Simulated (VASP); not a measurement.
A cell of HgSe (zinc blende) near equilibrium:

```xyz
2
Lattice="0.0000 3.1347 3.1347 3.1347 0.0000 3.1347 3.1347 3.1347 0.0000" Properties=species:S:1:pos:R:3 pbc="T T T"
Hg     6.2693     6.2693     6.2693
Se     1.5673     1.5673     1.5673
```

Computed with PBE GGA, VASP's PBE PAW potentials (set 64) (plane waves; VASP).

```csv
run,ΔE (meV/atom),σxx,σyy,σzz,"largest shear component, with its sign (GPa)"
as it is,0.0,0.01,0.01,0.01,0.00
after one change,16.5,3.02,3.02,3.02,0.00
```
Stress is in GPa, positive when the cell is compressed.

Task: Name the change that produced these shifts.
(A) uniaxial strain of +4.0 % along y
(B) isotropic strain of -2.0 %
(C) uniaxial strain of -2.0 % along z

Result: B, isotropic strain of -2.0 %

The compound is HgSe in the zinc blende structure.
